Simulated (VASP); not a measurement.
A cell of ZnSe (zinc blende) near equilibrium:

```
CELL_PARAMETERS angstrom
      0.00000     2.86715     2.86715
      2.86715     0.00000     2.86715
      2.86715     2.86715     0.00000
ATOMIC_POSITIONS crystal
  Zn 0.00000 0.00000 0.00000
  Se 0.25000 0.25000 0.25000
```

Method: PBE GGA, VASP's PBE PAW potentials (set 64) (plane waves; VASP).

```json
[
 {"run": "as it is", "ΔE (meV/atom)": "0.0", "σxx": "0.15", "σyy": "0.15", "σzz": "0.15", "largest shear component, with its sign (GPa)": "0.00", "gap (eV)": "1.15"},
 {"run": "after one change", "ΔE (meV/atom)": "8.8", "σxx": "2.92", "σyy": "2.92", "σzz": "2.21", "largest shear component, with its sign (GPa)": "0.00", "gap (eV)": "1.28"}
]
```
Stress is in GPa, positive when the cell is compressed; gaps are those on the k-mesh, and 0.00 means metallic.

### Question
Name the change that produced these shifts.
A. biaxial strain of -2.0 % in the xy plane
B. shear strain γ_xy = -1.5 % with the ions relaxed
C. isotropic strain of -1.0 %
D. biaxial strain of -3.0 % in the xz plane

### Answer
A, biaxial strain of -2.0 % in the xy plane

The compound is ZnSe in the zinc blende structure.
